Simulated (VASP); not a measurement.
Input of a VASP 6.6.1 run:

Contents of INCAR:

```
ALGO = Normal
EDIFF = 1E-6
EDIFFG = -0.005
ENCUT = 600
GGA = PE
IBRION = 2
ISIF = 3
ISMEAR = -1
LASPH = T
LCHARG = F
LREAL = F
LWAVE = F
NELM = 60
NSW = 60
PREC = Accurate
PSTRESS = 1200.0
SIGMA = 0.05
```

KPOINTS

```
k-points
0
Gamma
  18 18 17
```

POSCAR

```
As
1.0
    2.4400231818      0.0000000000      0.0000000000
   -1.2200115909      2.1131220613      0.0000000000
    0.0000000000      0.0000000000      2.2936217909
As
1
Direct
    0.0000000000      0.0000000000      0.0000000000
```

Potentials or basis: VASP PAW PBE potentials, release 64 (As).

Run with:

```bash
$ cat potpaw_PBE.64/As/POTCAR > POTCAR
$ mpirun -np 1 vasp_std > vasp.out
```

What does it give for the relaxed volume?

12.11 Å³/atom.

Predict the space group after relaxing (to 0.05 Å).

P6/mmm (No. 191).

What does it give for the relaxed cell?

a = 2.458 Å, b = 2.458 Å, c = 2.315 Å, α = 90.00°, β = 90.00°, γ = 120.00°.

Estimate the band gap on the k mesh.

none (metal or under the smearing width).

Final structure:
```
CELL_PARAMETERS angstrom
2.45777 0.00000 0.00000
-1.22888 2.12849 0.00000
0.00000 0.00000 2.31535
ATOMIC_POSITIONS crystal
As 0.00000 0.00000 0.00000
```

Caveat: the cell is relaxed towards a set pressure, so the enthalpy falls and the energy may rise.

Cost: the PBE cell relaxation behind this took 35 s (wall time) on one MPI rank of Intel Xeon 6975P-C (Granite Rapids). The host was shared, so the time is rough.
